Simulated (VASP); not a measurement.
```
SrTe
1.0
    0.00000     2.94104     2.94104
    2.94104     0.00000     2.94104
    2.94104     2.94104     0.00000
Sr Te
1 1
Direct
  0.00000   0.00000   0.00000
  0.50000   0.50000   0.50000
```

These are PBE GGA, VASP's PBE PAW potentials (set 64) (plane waves; VASP 6.6.1) values and carry that method's errors. Run with 500 eV cut-off, 8×8×8 Γ-centred mesh, Gaussian smearing of 0.050 eV, potentials Sr_sv Te.

Energy and stress use the plane-wave basis of the starting cell.

Question: The ions, cell shape and volume at an external pressure of 45.0 GPa are relaxed. What does this cell relax into?

Answer: 
```
SrTe
1.0
    0.00000     2.84643     2.84643
    2.84643     0.00000     2.84643
    2.84643     2.84643     0.00000
Sr Te
1 1
Cartesian
  0.00000   0.00000   0.00000
  2.84643   2.84643   2.84643
```
Space group Fm-3m (225), at a tolerance of 0.03 Å.

Question: How do energy and volume change from the first to the last step?

Answer: The energy (σ→0) changes by +548.9 meV/atom and the volume by -9.3 %, in 5 ionic steps.

The compound is SrTe in the rock salt structure. This run relaxes it under an external pressure of 45 GPa. Symmetry was kept, so distortions that lower it aren't found. At this pressure rock salt isn't the stable phase: SrTe goes over to the CsCl structure well below it, which this relaxation can't show.
